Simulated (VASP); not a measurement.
Level of theory: HSE06 screened hybrid, VASP's PBE PAW potentials (set 64) (plane waves; VASP 6.6.1).

Input for VASP

### POSCAR
```
Ga35N37
1
    4.8683178927    -8.4321738171     0.0000000000
    4.8683178927     8.4321738171     0.0000000000
    0.0000000000     0.0000000000    10.5562839806
Ga N
35 37
Direct
  0.2218332578   0.1111033395   0.2501667114
  0.1103692200   0.2208568551   0.0011259213
  0.2218052457   0.1104987634   0.7507688685
  0.1106786605   0.2233159743   0.4968749742
  0.2203776046   0.4432555236   0.2540357840
  0.1103259555   0.5559847816   0.0009945284
  0.2079385411   0.4372828512   0.7517292670
  0.1106356556   0.5538467820   0.4968608968
  0.2216393665   0.7768464987   0.2500800902
  0.1111816908   0.8889273930   0.0010187934
  0.2218062411   0.7781075614   0.7507807350
  0.1112294508   0.8889557147   0.4993257288
  0.5547977850   0.1105273233   0.2506158087
  0.4438513500   0.2220329976   0.0010679234
  0.5564030070   0.1115703051   0.7503231907
  0.4440533161   0.2225867069   0.4980764784
  0.5536058608   0.4449600027   0.2559029015
  0.4437305460   0.5550780485   0.0023030925
  0.5641745285   0.4369086976   0.7504305370
  0.5533880860   0.7745533204   0.2560218394
  0.4437618477   0.8882136316   0.0012890905
  0.5643314025   0.7942006634   0.7506102463
  0.4439028358   0.8878959649   0.4980667158
  0.8879400070   0.1098185617   0.2508629396
  0.7775566767   0.2220022093   0.0015381533
  0.8894944427   0.1123897783   0.7502806041
  0.7772940422   0.2219286399   0.4975756631
  0.8880181134   0.4444252675   0.2508452585
  0.7774161246   0.5557399699   0.0011083573
  0.8894360562   0.4438688000   0.7501933242
  0.7776048487   0.5557338456   0.4986975821
  0.8877450761   0.7769804649   0.2500797937
  0.7772006702   0.8880987495   0.0013960940
  0.8912861824   0.7791101578   0.7514006356
  0.7775755045   0.8883488054   0.4989235486
  0.2215695245   0.1104161419   0.4383334243
  0.1100275484   0.2207934898   0.1874610158
  0.2220963771   0.1108968577   0.9383237225
  0.1120777769   0.2217380030   0.6872877627
  0.1994194378   0.4330172982   0.4344293912
  0.1100238216   0.5554080903   0.1873373989
  0.2226934261   0.4446141518   0.9371673657
  0.1120847594   0.5570469830   0.6873025292
  0.2214652807   0.7776757018   0.4383075982
  0.1105428981   0.8884510090   0.1884952679
  0.2220384786   0.7777508531   0.9383813773
  0.1117194076   0.8892326870   0.6882344067
  0.5544568587   0.1102693714   0.4382876562
  0.4442629200   0.2228796402   0.1883180597
  0.5553198191   0.1108459900   0.9383894842
  0.4430619138   0.2206343646   0.6877834642
  0.5628732915   0.4380999860   0.4397712765
  0.4428733900   0.5544802108   0.1890374424
  0.4573874534   0.5627557429   0.5384747850
  0.5542971138   0.4451814960   0.9354660765
  0.4704531260   0.5699279556   0.6549783445
  0.5620374606   0.7897800389   0.4404953170
  0.4442538833   0.8874939790   0.1885771383
  0.5541938760   0.7755451410   0.9355791669
  0.4431176383   0.8893420852   0.6878474188
  0.8870496274   0.1089935635   0.4384468933
  0.7772566137   0.2217796416   0.1888927769
  0.8880583555   0.1105143405   0.9382660627
  0.7779046189   0.2223234104   0.6874212965
  0.8872091291   0.4445531713   0.4384060434
  0.7756410273   0.5547439916   0.1881992877
  0.8880309362   0.4439898762   0.9381150907
  0.7810448949   0.5573914526   0.6885525371
  0.8895333585   0.7781007916   0.4385033599
  0.7753555716   0.8869938588   0.1884814068
  0.8888226735   0.7777585775   0.9389491297
  0.7811505123   0.8906311055   0.6886871474
```

File KPOINTS:
```
Automatic
0
Gamma
  1 1 1
0 0 0
```

INCAR:
```
# general
SYSTEM   = Ga35N37
PREC     = Normal
ENCUT    = 400
LREAL    = Auto
LASPH    = .TRUE.
ISYM     = 0
NELECT   = 292.0

# electronic loop
EDIFF    = 1E-5
NELM     = 50
NELMIN   = 4
ALGO     = Normal
LMAXMIX  = 4

# smearing
ISMEAR   = 0
SIGMA    = 0.05

# functional
GGA      = PE
LHFCALC  = .TRUE.
AEXX     = 0.25
HFSCREEN = 0.2
PRECFOCK = Fast

# ions
ISIF     = 0

# output
LWAVE    = .FALSE.
LCHARG   = .FALSE.
```

POTCAR, in this order: Ga N (PBE.64 set). Program: vasp_gam. Read from the step before: WAVECAR.

Output

OUTCAR:
```
 ion  position               nearest neighbor table
   1  0.222  0.111  0.250-  37 1.98  49 1.99  36 1.99  45 1.99   4 3.21  16 3.22   2 3.22  14 3.23
                            12 3.23  10 3.23  17 3.24   5 3.24  13 3.24  24 3.24  32 3.25   9 3.25
   2  0.110  0.221  0.001-  37 1.97  38 1.98  63 1.99  42 2.00   7 3.21   1 3.22  24 3.24  10 3.24
                            26 3.24   3 3.24  14 3.24  33 3.24  25 3.25  18 3.25   5 3.26   6 3.26
   3  0.222  0.110  0.751-  47 1.98  38 1.98  39 1.98  51 1.98  34 3.22  10 3.24  11 3.24   2 3.24
                            14 3.24  26 3.24  12 3.25   7 3.25  15 3.25  19 3.26  16 3.26   4 3.28
   4  0.111  0.223  0.497-  40 1.89  61 1.98  36 1.99  39 2.01   5 3.16  24 3.21   1 3.21   8 3.22
                            27 3.24   7 3.24  16 3.25  35 3.25  12 3.26  26 3.26   3 3.28
   5  0.220  0.443  0.254-  40 1.91  53 2.00  37 2.00  41 2.00   4 3.16   8 3.17  20 3.23  17 3.24
                             1 3.24  24 3.24  28 3.24   9 3.24  18 3.26   2 3.26   6 3.27
   6  0.110  0.556  0.001-  41 1.97  46 1.98  67 1.99  42 2.00   7 3.20   9 3.22  28 3.24  30 3.24
                            10 3.24  11 3.24  29 3.24  21 3.24  25 3.25  18 3.25   2 3.26   5 3.27
   7  0.208  0.437  0.752-  39 1.94  43 1.94  42 1.96  56 2.44  26 3.13  30 3.13   6 3.20   2 3.21
                             8 3.24   4 3.24   3 3.25  11 3.25  18 3.31
   8  0.111  0.554  0.497-  40 1.89  65 1.98  44 1.99  43 2.01   5 3.17  28 3.20   9 3.21   4 3.22
                            27 3.24   7 3.24  23 3.25  31 3.25  12 3.26  30 3.26  11 3.28
   9  0.222  0.777  0.250-  41 1.98  58 1.99  44 1.99  45 1.99   8 3.21  23 3.22   6 3.22  21 3.23
                            10 3.23  12 3.23  20 3.24   5 3.24  28 3.24  13 3.25  32 3.25   1 3.25
  10  0.111  0.889  0.001-  45 1.98  38 1.99  46 1.99  71 1.99  34 3.22   1 3.23   9 3.23  32 3.23
                            11 3.23   3 3.24   2 3.24   6 3.24  14 3.24  21 3.24  29 3.25  33 3.25
  11  0.222  0.778  0.751-  47 1.98  46 1.98  43 1.98  60 1.98  34 3.22  10 3.23   3 3.24   6 3.24
                            21 3.24  30 3.25  12 3.25  15 3.25   7 3.25  23 3.26  22 3.26   8 3.28
  12  0.111  0.889  0.499-  36 1.98  44 1.98  69 1.98  47 1.99   1 3.23   9 3.23  32 3.24  34 3.24
                            23 3.24  16 3.24  11 3.25  35 3.25   3 3.25  31 3.25   4 3.26   8 3.26
  13  0.555  0.111  0.251-  48 1.98  62 1.99  49 1.99  58 1.99  27 3.21  23 3.22  16 3.22  21 3.23
                            25 3.23  14 3.23   1 3.24   9 3.25  24 3.25  28 3.25  17 3.26  20 3.26
  14  0.444  0.222  0.001-  49 1.98  38 1.98  50 1.99  55 2.01  19 3.21   1 3.23  13 3.23   3 3.24
                            10 3.24   2 3.24  18 3.24  15 3.25  29 3.25  25 3.25  21 3.25  17 3.28
  15  0.556  0.112  0.750-  64 1.98  50 1.99  60 1.99  51 1.99  22 3.13  19 3.13  30 3.24  26 3.24
                            25 3.24  14 3.25  21 3.25  11 3.25   3 3.25  27 3.25  16 3.26  23 3.26
  16  0.444  0.223  0.498-  52 1.92  36 1.98  48 1.98  51 2.00  17 3.17  13 3.22   1 3.22  19 3.22
                            12 3.24  31 3.25  27 3.25   4 3.25  23 3.26   3 3.26  15 3.26
  17  0.554  0.445  0.256-  52 1.95  53 1.99  49 2.00  66 2.00  16 3.17  31 3.18  20 3.21   5 3.24
                             1 3.24  32 3.24  18 3.26  28 3.26  13 3.26  14 3.28  29 3.29
  18  0.444  0.555  0.002-  53 1.97  42 1.99  59 1.99  55 1.99  14 3.24  21 3.24  33 3.24  29 3.25
                             2 3.25   6 3.25  20 3.26  17 3.26   5 3.26   7 3.31  19 3.33  22 3.34
  19  0.564  0.437  0.750-  51 1.94  68 1.95  55 1.96  56 2.17  15 3.13  30 3.13  29 3.20  14 3.21
                            31 3.21  16 3.22   3 3.26  34 3.26  18 3.33
  20  0.553  0.775  0.256-  57 1.95  53 1.99  70 2.00  58 2.00  23 3.17  35 3.19  17 3.21   5 3.23
                             9 3.24  32 3.24  18 3.26  24 3.26  13 3.26  21 3.28  33 3.28
  21  0.444  0.888  0.001-  58 1.98  46 1.98  50 1.99  59 2.01  22 3.21   9 3.23  13 3.23  11 3.24
                             6 3.24  10 3.24  18 3.24  33 3.25  14 3.25  25 3.25  15 3.25  20 3.28
  22  0.564  0.794  0.751-  60 1.95  72 1.95  59 1.96  56 2.15  15 3.13  26 3.13  33 3.20  21 3.21
                            35 3.21  23 3.22  34 3.26  11 3.26  18 3.34
  23  0.444  0.888  0.498-  57 1.92  48 1.98  44 1.98  60 2.00  20 3.17  13 3.22   9 3.22  22 3.22
                            12 3.24  35 3.25   8 3.25  27 3.25  16 3.26  11 3.26  15 3.26
  24  0.888  0.110  0.251-  61 1.98  62 1.99  37 1.99  70 1.99   4 3.21  27 3.21  35 3.22  33 3.23
                            25 3.23   2 3.24  32 3.24   5 3.24   1 3.24  13 3.25  28 3.26  20 3.26
  25  0.778  0.222  0.002-  62 1.98  63 1.99  67 1.99  50 1.99  13 3.23  28 3.23  24 3.23  15 3.24
                            26 3.24   6 3.25   2 3.25  30 3.25  14 3.25  33 3.25  21 3.25  29 3.25
  26  0.889  0.112  0.750-  72 1.98  64 1.98  63 1.98  39 1.99   7 3.13  22 3.13  30 3.23   2 3.24
                            15 3.24  25 3.24   3 3.24  34 3.25  33 3.26  35 3.26  27 3.26   4 3.26
  27  0.777  0.222  0.498-  65 1.98  61 1.98  48 1.98  64 2.00  28 3.21  24 3.21  13 3.21   8 3.24
                             4 3.24  16 3.25  31 3.25  23 3.25  35 3.25  15 3.25  26 3.26  30 3.26
  28  0.888  0.444  0.251-  65 1.98  62 1.99  41 1.99  66 1.99   8 3.20  27 3.21  31 3.22  25 3.23
                            29 3.23   6 3.24  32 3.24   5 3.24   9 3.24  13 3.25  24 3.26  17 3.26
  29  0.777  0.556  0.001-  66 1.98  71 1.98  67 1.99  55 2.00  19 3.20  32 3.22  28 3.23  33 3.24
                            34 3.24   6 3.24  18 3.25  10 3.25  14 3.25  25 3.25  30 3.25  17 3.29
  30  0.889  0.444  0.750-  68 1.98  64 1.98  67 1.98  43 1.99  19 3.13   7 3.13  26 3.23   6 3.24
                            15 3.24  11 3.25  25 3.25  29 3.25  34 3.26  31 3.26  27 3.26   8 3.26
  31  0.778  0.556  0.499-  52 1.92  65 1.97  69 1.98  68 2.00  17 3.18  19 3.21  28 3.22  32 3.22
                            35 3.24  16 3.25  12 3.25  27 3.25   8 3.25  30 3.26  34 3.27
  32  0.888  0.777  0.250-  66 1.98  70 1.98  45 1.99  69 1.99  31 3.22  33 3.22  29 3.22  35 3.22
                            10 3.23  12 3.24  28 3.24  24 3.24  17 3.24  20 3.24   9 3.25   1 3.25
  33  0.777  0.888  0.001-  70 1.97  71 1.98  63 1.99  59 2.00  22 3.20  32 3.22  24 3.23  29 3.24
                            34 3.24   2 3.24  18 3.24  21 3.25  10 3.25  25 3.25  26 3.26  20 3.28
  34  0.891  0.779  0.751-  47 1.97  71 1.98  72 1.98  68 1.98  10 3.22   3 3.22  11 3.22  29 3.24
                            33 3.24  12 3.24  26 3.25  30 3.26  22 3.26  19 3.26  35 3.26  31 3.27
  35  0.778  0.888  0.499-  57 1.92  61 1.97  69 1.98  72 2.00  20 3.19  22 3.21  24 3.22  32 3.22
                            31 3.24  12 3.25  23 3.25  27 3.25   4 3.25  26 3.26  34 3.26
  36  0.222  0.110  0.438-  12 1.98  16 1.98   4 1.99   1 1.99
  37  0.110  0.221  0.187-   2 1.97   1 1.98  24 1.99   5 2.00
  38  0.222  0.111  0.938-   3 1.98   2 1.98  14 1.98  10 1.99
  39  0.112  0.222  0.687-   7 1.94   3 1.98  26 1.99   4 2.01
...
```

OSZICAR:
```
       N       E                     dE             d eps       ncg     rms          rms(c)
DAV:   1    -0.517584522158E+03   -0.51758E+03   -0.22460E+01   378   0.124E+01    0.944E+00
DAV:   2    -0.517701637769E+03   -0.11712E+00   -0.84121E-01   417   0.177E+00    0.637E+00
DAV:   3    -0.517674970225E+03    0.26668E-01   -0.13919E-01   435   0.750E-01    0.380E+00
DAV:   4    -0.517645462282E+03    0.29508E-01   -0.24735E-02   426   0.468E-01    0.218E+00
DAV:   5    -0.517641515574E+03    0.39467E-02   -0.24643E-02   426   0.283E-01    0.119E+00
DAV:   6    -0.517638329558E+03    0.31860E-02   -0.33525E-03   435   0.175E-01    0.663E-01
DAV:   7    -0.517638019359E+03    0.31020E-03   -0.25019E-03   435   0.112E-01    0.364E-01
DAV:   8    -0.517637631568E+03    0.38779E-03   -0.58770E-04   408   0.698E-02    0.203E-01
DAV:   9    -0.517637625897E+03    0.56714E-05   -0.36352E-04   426   0.401E-02    0.112E-01
DAV:  10    -0.517637580333E+03    0.45563E-04   -0.68561E-05   408   0.259E-02    0.610E-02
DAV:  11    -0.517637587401E+03   -0.70678E-05   -0.49964E-05   372   0.152E-02
   1 F= -.51763759E+03 E0= -.51763759E+03  d E =-.923939E-18
```

OUTCAR:
```
------------------------ aborting loop because EDIFF is reached ----------------------------------------
  volume of cell :      866.68
      direct lattice vectors                 reciprocal lattice vectors
     4.868317893 -8.432173817  0.000000000     0.102704879 -0.059296690  0.000000000
     4.868317893  8.432173817  0.000000000     0.102704879  0.059296690  0.000000000
     0.000000000  0.000000000 10.556283981     0.000000000  0.000000000  0.094730305
  FREE ENERGIE OF THE ION-ELECTRON SYSTEM (eV)
  ---------------------------------------------------
  free  energy   TOTEN  =      -517.6375874012 eV

  energy  without entropy=     -517.6375874012  energy(sigma->0) =     -517.63758740

  exchange ACFDT corr.  =         0.00000000  see jH, gK, PRB 81, 115126
```
(Selected blocks of OUTCAR.)

**OUTCAR**
```
 val. band max:        4.2655480176   @ k =   0.0000   0.0000   0.0000

 cond. band min:       5.1004814846   @ k =   0.0000   0.0000   0.0000


 Fermi energy:         4.5735964844

 k-point     1 :       0.0000    0.0000    0.0000
  band No.  band energies     occupation
      1     -20.8947      2.00000
      2     -15.2830      2.00000
      3     -14.3915      2.00000
      4     -14.3149      2.00000
      5     -14.0558      2.00000
      6     -14.0245      2.00000
      7     -13.9979      2.00000
      8     -13.9899      2.00000
      9     -13.9742      2.00000
     10     -13.7106      2.00000
     11     -13.3360      2.00000
     12     -13.3328      2.00000
     13     -13.3015      2.00000
     14     -13.2942      2.00000
     15     -13.2786      2.00000
     16     -13.2367      2.00000
     17     -13.2154      2.00000
     18     -13.1988      2.00000
     19     -13.1661      2.00000
     20     -13.1179      2.00000
     21     -13.0799      2.00000
     22     -12.9224      2.00000
     23     -12.7490      2.00000
     24     -12.7309      2.00000
     25     -12.6271      2.00000
     26     -12.6174      2.00000
     27     -12.3889      2.00000
     28     -12.3804      2.00000
     29     -12.3740      2.00000
     30     -12.3543      2.00000
     31     -12.3368      2.00000
     32     -12.3165      2.00000
     33     -12.3151      2.00000
     34     -12.0665      2.00000
     35     -11.9845      2.00000
     36     -11.6203      2.00000
     37      -9.1318      2.00000
     38      -5.4790      2.00000
     39      -5.3030      2.00000
     40      -4.9268      2.00000
     41      -4.7990      2.00000
     42      -4.6571      2.00000
     43      -4.5825      2.00000
     44      -4.5641      2.00000
     45      -4.5323      2.00000
     46      -4.4871      2.00000
     47      -4.4404      2.00000
     48      -4.4388      2.00000
     49      -4.3438      2.00000
     50      -4.3219      2.00000
     51      -4.2554      2.00000
...
```

The cell is charged, with a uniform compensating background. The supercell is sampled at Γ alone, which is coarse: total energies, pressure and levels can be off, energies of defects by several tenths of an eV.

The cell is a supercell with a defect, built from GaN (wurtzite): N_Ga, charge -2. The cell's shape comes from a PBE relaxation. The run is not spin-polarised, so no state with unpaired spins was tried.
